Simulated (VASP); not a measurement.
# Bi2BAs (CuAu-ordered zincblende type (invented)) (P-4m2) in VASP: notebook

Runs on Bi2BAs (CuAu-ordered zincblende type (invented)). Level: PBEsol. Tasks: single point, relaxation of cell and atoms.

Program: VASP 6.6.1. These are calculated values, not measurements. Logs are shortened: lines on timing, memory, paths and dates and some standing lists are left out, and cuts for length are marked.

### Step 1. The cell of the first run

The structure is tetragonal, space group P-4m2 (No. 115). The conventional cell has a = 4.008 Å, b = 4.008 Å, c = 6.671 Å, α = 90.00°, β = 90.00°, γ = 90.00°. Within 3.2 Å of B (site symmetry -4m2) lie 4 Bi at 2.40 Å. Within 3.7 Å of As (site symmetry -4m2) lie 4 Bi at 2.84 Å. Bi (site symmetry 2mm) has 2 B at 2.40 Å and 2 As at 2.84 Å within 3.2 Å.

### Step 2. Single point, PBEsol

The input, INCAR:

```
ALGO = Normal
EDIFF = 1E-6
ENCUT = 520
GGA = PS
ISIF = 2
ISMEAR = 0
LASPH = T
LCHARG = F
LREAL = F
LWAVE = F
NBANDS = 27
NELM = 80
PREC = Accurate
SIGMA = 0.1
```

The input, KPOINTS:

```
k-points
0
Gamma
  6 6 4
```

The input, POSCAR:

```
Bi2BAs
1.0
    4.0079425548      0.0000000000      0.0000000000
    0.0000000000      4.0079425548      0.0000000000
    0.0000000000      0.0000000000      6.6706212535
B As Bi
1 1 2
Direct
    0.0000000000      0.0000000000      0.0000000000
    0.5000000000      0.5000000000      0.5000000000
    0.0000000000      0.5000000000      0.1989596457
    0.5000000000      0.0000000000      0.8010403543
```

Potentials or basis: VASP PAW PBE potentials, release 64 (B, As, Bi_d).

Started as:

```bash
> cat potpaw_PBE.64/B/POTCAR potpaw_PBE.64/As/POTCAR potpaw_PBE.64/Bi_d/POTCAR > POTCAR
> mpirun -np 1 vasp_std > vasp.out
```

OUTCAR:

```text
EDIFF = 1E-6
   ENCUT = 520
   GGA = PS
   ISIF = 2
   ISMEAR = 0
   LASPH = T
   LREAL = F
   NELM = 80
   PREC = Accurate

 ion  position               nearest neighbor table
   1  0.000  0.000  0.000-   3 2.40   4 2.40   3 2.40   4 2.40
   2  0.500  0.500  0.500-   3 2.84   4 2.84   4 2.84   3 2.84
   3  0.000  0.500  0.199-   1 2.40   1 2.40   2 2.84   2 2.84   4 3.88   4 3.88   4 3.88   4 3.88

   4  0.500  0.000  0.801-   1 2.40   1 2.40   2 2.84   2 2.84   3 3.88   3 3.88   3 3.88   3 3.88

  LATTYP: Found a simple tetragonal cell.
 ALAT       =     4.0079425548
 C/A-ratio  =     1.6643505146

  Lattice vectors:

 A1 = (   4.0079425548,   0.0000000000,   0.0000000000)
 A2 = (   0.0000000000,   4.0079425548,   0.0000000000)
 A3 = (   0.0000000000,   0.0000000000,   6.6706212535)

Analysis of symmetry for initial positions (statically):
=====================================================================
 Subroutine PRICEL returns:
 Original cell was already a primitive cell.

 Routine SETGRP: Setting up the symmetry group for a
 simple tetragonal supercell.

 Subroutine GETGRP returns: Found  8 space group operations
 (whereof  8 operations were pure point group operations)
 out of a pool of 16 trial point group operations.

The static configuration has the point symmetry D_2d.

Analysis of symmetry for dynamics (positions and initial velocities):
=====================================================================
 Subroutine PRICEL returns:
 Original cell was already a primitive cell.

 Routine SETGRP: Setting up the symmetry group for a
 simple tetragonal supercell.

 Subroutine GETGRP returns: Found  8 space group operations
 (whereof  8 operations were pure point group operations)
 out of a pool of 16 trial point group operations.

The dynamic configuration has the point symmetry D_2d.

 Subroutine INISYM returns: Found  8 space group operations
 (whereof  8 operations are pure point group operations),
 and found     1 'primitive' translations

----------------------------------------------------------------------------------------

                                     Primitive cell

  volume of cell :     107.1542

[... 88 lines left out ...]
   LSORBIT =      F    spin-orbit coupling
   LASPH  =      T    aspherical Exc in radial PAW
   ENCUT  =  520.0 eV  38.22 Ry    6.18 a.u.   7.45  7.45 12.40*2*pi/ulx,y,z
   NELM   =     80;   NELMIN=  2; NELMDL= -5     # of ELM steps
   EDIFF  = 0.1E-05   stopping-criterion for ELM
   LREAL  =      F    real-space projection
   EDIFFG = 0.1E-04   stopping-criterion for IOM
   NSW    =      0    number of steps for IOM
   IBRION =     -1    ionic relax: 0-MD 1-quasi-New 2-CG
   NFREE  =      0    steps in history (QN), initial steepest desc. (CG)
   ISIF   =      2    stress and relaxation
   ISYM   =      2    0-nonsym 1-usesym 2-fastsym
   POTIM  = 0.5000    time-step for ionic-motion
   TEBEG  =    0.0;   TEEND  =   0.0 temperature during run
   PSTRESS=    0.0 pullay stress
   NELECT =      38.0000    total number of electrons
   NUPDOWN=      -1.0000    fix difference up-down
   EMIN   =  10.00;   EMAX   =-10.00  energy-range for DOS
   EFERMI =   0.00;   METHOD = LEGACY
   ISMEAR =     0;   SIGMA  =   0.10  broadening in eV -4-tet -1-fermi 0-gaus
   EFERMI_NEDOS =   21; number of points for ismear=-14 and -15
   IALGO  =     38    algorithm
   IMIX   =      4    mixing-type and parameters
     AMIX     =   0.40;   BMIX     =  1.00
     AMIX_MAG =   1.60;   BMIX_MAG =  1.00
  volume/ion in A,a.u.               =      26.79       180.78
  Fermi-wavevector in a.u.,A,eV,Ry     =   1.158776  2.189770 18.269394  1.342763
  Thomas-Fermi vector in A             =   2.295375
   LORBIT       =      0    0 simple, 1 ext, 2 COOP (PROOUT), +10 PAW based schemes
   GGA     = PS    functional components
   LHFCALC =     F    Hartree Fock is set to
   AEXX    =    0.0000 exact exchange contribution
   IVDW    =     0    specifies the selected vdW correction
   LEPSILON=     F    determine dielectric tensor
   LRPA    =     F    only Hartree local field effects (RPA)
 non-spin polarized calculation
 Gauss-broadening in eV      SIGMA  =   0.10
  energy-cutoff  :      520.00
  volume of cell :      107.15
 maximum number of plane-waves:      2921
 NGX is ok and might be reduce to    30
   NGX = 15   NGY = 15   NGZ = 25

 number of electron      38.0000026 magnetization

 Free energy of the ion-electron system (eV)
  ---------------------------------------------------
  ext. energy  EPLUGINS =         0.00000000
  ---------------------------------------------------
  free energy    TOTEN  =       -18.04451751 eV

  energy without entropy =      -18.02804937  energy(sigma->0) =      -18.03628344

 E-fermi :   5.5040     XC(G=0):  -9.5299

 val. band max:        5.5018669651   @ k =   0.5000   0.3333   0.0000
 cond. band min:       5.5087469751   @ k =   0.3333   0.1667   0.5000
 fundamental gap:      0.0068800100
 Fermi energy:         5.5039588018

 k-point     1 :       0.0000    0.0000    0.0000
  band No.  band energies     occupation
      1     -17.5505      2.00000
      2     -17.5313      2.00000
      3     -17.5313      2.00000
      4     -17.5298      2.00000
      5     -17.5014      2.00000
      6     -17.4867      2.00000
[... 709 lines left out ...]
     26      11.6953      0.00000
     27      12.1454      0.00000

 [... further k-points ...]

------------------------ aborting loop because EDIFF is reached ----------------------------------------

  FORCE on cell =-STRESS in cart. coord.  units (eV):
  Direction    XX          YY          ZZ          XY          YZ          ZX
  --------------------------------------------------------------------------------------
  -------------------------------------------------------------------------------------
  Total        0.0085227      0.0085227      0.3266799      0.0000000      0.0000000      0.0000000
  in kB        0.1274314      0.1274314      4.8845406      0.0000000      0.0000000      0.0000000
  external PRESSURE =       1.7131344 kB  Pullay stress =       0.0000000 kB

 VOLUME and BASIS-vectors are now :
 -----------------------------------------------------------------------------
  energy-cutoff  :      520.00
  volume of cell :      107.15
      direct lattice vectors                 reciprocal lattice vectors
     4.007942555  0.000000000  0.000000000     0.249504574  0.000000000  0.000000000
     0.000000000  4.007942555  0.000000000     0.000000000  0.249504574  0.000000000
     0.000000000  0.000000000  6.670621254     0.000000000  0.000000000  0.149911075

 POSITION                                       TOTAL-FORCE (eV/Angst)
 -----------------------------------------------------------------------------------
      0.00000      0.00000      0.00000         0.000000     -0.000000      0.000000
      2.00397      2.00397      3.33531         0.000000      0.000000      0.000000
      0.00000      2.00397      1.32718        -0.000000     -0.000000     -0.007486
      2.00397      0.00000      5.34344         0.000000     -0.000000      0.007486
 -----------------------------------------------------------------------------------
    total drift:                                0.000000     -0.000000      0.000000

  FREE ENERGIE OF THE ION-ELECTRON SYSTEM (eV)
  ---------------------------------------------------
  free  energy   TOTEN  =       -18.0445175134 eV

  energy  without entropy=      -18.0280493660  energy(sigma->0) =      -18.03628344
```

Run time: 66 s. Hardware: 1 thread of Intel Xeon Platinum 8488C (Sapphire Rapids), shared host; peak memory 0.25 GiB.

What came out:

| Quantity | Value |
| --- | --- |
| Free energy | -18.0445 eV |
| Pressure | 0.2 GPa |
| Largest force | 0.007 eV/Å |
| Band gap on the k mesh | zero (bands 19 and 20 overlap by 1.43 eV) |

Forces in eV/Å, atoms in the order of the input:
```
B    0.000  0.000  0.000
As   0.000  0.000  0.000
Bi   0.000  0.000 -0.007
Bi   0.000  0.000  0.007
```

Stress tensor (GPa, compression positive):
```
0.01 0.00 0.00
0.00 0.01 0.00
0.00 0.00 0.49
```

Caveat: the PAW data sets were made with another functional, which shifts forces and pressure a little; spin-orbit coupling is left out, which moves the levels of the heavy elements.

### Step 3. Relaxation of cell and atoms, PBEsol

This run uses another cell than the first one, of 24.79 Å³/atom.

The input, INCAR:

```
  PREC = Accurate
  ENCUT = 600
  EDIFF = 1E-6
  ISMEAR = 0
  SIGMA = 0.1
  LREAL = False
  LASPH = True
  NELM = 60
  ALGO = Normal
  ISIF = 3
  LWAVE = False
  LCHARG = False
  GGA = PS
  IBRION = 2
  NSW = 100
  EDIFFG = -0.05
```

The input, KPOINTS:

```
Automatic mesh
0
Gamma
  6 6 4
```

The input, POSCAR:

```
Bi2BAs
1.0
    4.1233100000      0.0000000000      0.0000000000
    0.0000000000      4.1233100000      0.0000000000
    0.0000000000      0.0000000000      5.8312400000
B As Bi
1 1 2
Direct
    0.0000000000      0.0000000000      0.0000000000
    0.5000000000      0.5000000000      0.5000000000
    0.0000000000      0.5000000000      0.2500000000
    0.5000000000      0.0000000000      0.7500000000
```

Potentials or basis: VASP PAW PBE potentials, release 64 (B, As, Bi_d).

Started as:

```bash
> cat potpaw_PBE.64/B/POTCAR potpaw_PBE.64/As/POTCAR potpaw_PBE.64/Bi_d/POTCAR > POTCAR
> mpirun -np 1 vasp_std > vasp.out
```

Run time: 13 min. Hardware: 1 thread of Intel Xeon Platinum 8488C (Sapphire Rapids), shared host; peak memory 0.3 GiB.

Results (log left out):

* Free energy: -18.0430 eV
* Relaxed volume: 26.92 Å³/atom
* Relaxed cell: a = 4.011 Å, b = 4.011 Å, c = 6.693 Å, α = 90.00°, β = 90.00°, γ = 90.00°
* Space group after relaxing (to 0.1 Å): P-4m2 (No. 115)
* Energy gained by relaxing: 447.8 meV/atom
* Ionic steps: 19
* Pressure after relaxing: -0.1 GPa
* Largest force after relaxing: 0.034 eV/Å
* Band gap on the k mesh: zero (bands 19 and 20 overlap by 1.43 eV)

Forces in eV/Å, atoms in the order of the input:
```
B    0.000  0.000  0.000
As   0.000  0.000  0.000
Bi   0.000  0.000 -0.034
Bi   0.000  0.000  0.034
```

Stress tensor (GPa, compression positive):
```
-0.18  0.00  0.00
 0.00 -0.18  0.00
 0.00  0.00  0.03
```

Step by step:
| step | energy change (eV) | largest force (eV/Å) | pressure (GPa) | volume (Å³) |
| --- | --- | --- | --- | --- |
| 1 | 0.0000 | 3.9241 | 12.71 | 99.14 |
| 2 | -1.1247 | 0.8021 | -5.44 | 130.11 |
| 3 | -1.2488 | 1.4048 | -2.64 | 121.16 |
| 4 | -1.5181 | 0.8552 | -1.65 | 116.40 |
| 5 | -1.6600 | 0.1006 | -0.05 | 111.10 |
| 6 | -1.6633 | 0.0744 | 0.35 | 110.07 |
| 7 | -1.6634 | 0.0351 | 0.35 | 110.29 |
| 8 | -1.6895 | 0.1761 | -0.20 | 110.95 |
| 9 | -1.7185 | 0.5643 | -1.64 | 112.58 |
| 10 | -1.7194 | 0.4773 | -1.29 | 112.21 |
| 11 | -1.7330 | 0.4824 | -1.19 | 111.64 |
| 12 | -1.7619 | 0.4812 | -1.00 | 109.88 |
| 13 | -1.7311 | 0.4348 | -0.25 | 106.07 |
| 14 | -1.7679 | 0.4697 | -0.90 | 109.04 |
| 15 | -1.7805 | 0.3506 | -0.36 | 108.01 |
| 16 | -1.7862 | 0.1206 | 0.72 | 106.19 |
| 17 | -1.7869 | 0.1800 | 0.49 | 106.64 |
| 18 | -1.7900 | 0.0900 | 0.22 | 107.07 |
| 19 | -1.7910 | 0.0339 | -0.11 | 107.69 |

Final structure:
```cif
data_structure
_symmetry_space_group_name_H-M 'P 1'
_symmetry_Int_Tables_number 1
_cell_length_a 4.0112
_cell_length_b 4.0112
_cell_length_c 6.6928
_cell_angle_alpha 90.000
_cell_angle_beta 90.000
_cell_angle_gamma 90.000
_cell_volume 107.69
loop_
_atom_site_label
_atom_site_type_symbol
_atom_site_fract_x
_atom_site_fract_y
_atom_site_fract_z
_atom_site_occupancy
B1 B 0.00000 0.00000 0.00000 1
As1 As 0.50000 0.50000 0.50000 1
Bi1 Bi 0.00000 0.50000 0.19937 1
Bi2 Bi 0.50000 0.00000 0.80063 1
```

Levels at points of the mesh, in eV from the Fermi level:
```tsv
k point	band 15	band 16	band 17	band 18	band 19	band 20	band 21	band 22	band 23
(0.00, 0.00, 0.00)	-3.00	-3.00	-2.11	-0.57	-0.57	0.79	0.92	1.56	1.56
(0.50, 0.00, 0.00)	-5.06	-4.08	-1.84	-1.30	0.48	0.83	1.76	2.35	2.58
(0.50, 0.50, 0.00)	-3.95	-3.75	-3.75	-3.56	-2.12	-0.47	-0.47	1.36	4.82
(0.00, 0.00, 0.50)	-2.55	-2.55	-1.71	-1.71	0.37	0.81	1.23	1.34	3.31
(0.50, 0.00, 0.50)	-3.14	-2.63	-2.53	-1.83	-1.26	-0.94	2.32	2.40	3.08
(0.50, 0.50, 0.50)	-4.74	-4.05	-4.05	-3.80	0.45	0.74	0.74	1.47	3.18
```

Caveat: the PAW data sets were made with another functional, which shifts forces and pressure a little; spin-orbit coupling is left out, which moves the levels of the heavy elements; the relaxation stopped at a loose force limit of 0.05 eV/Å, so its end isn't a converged minimum.
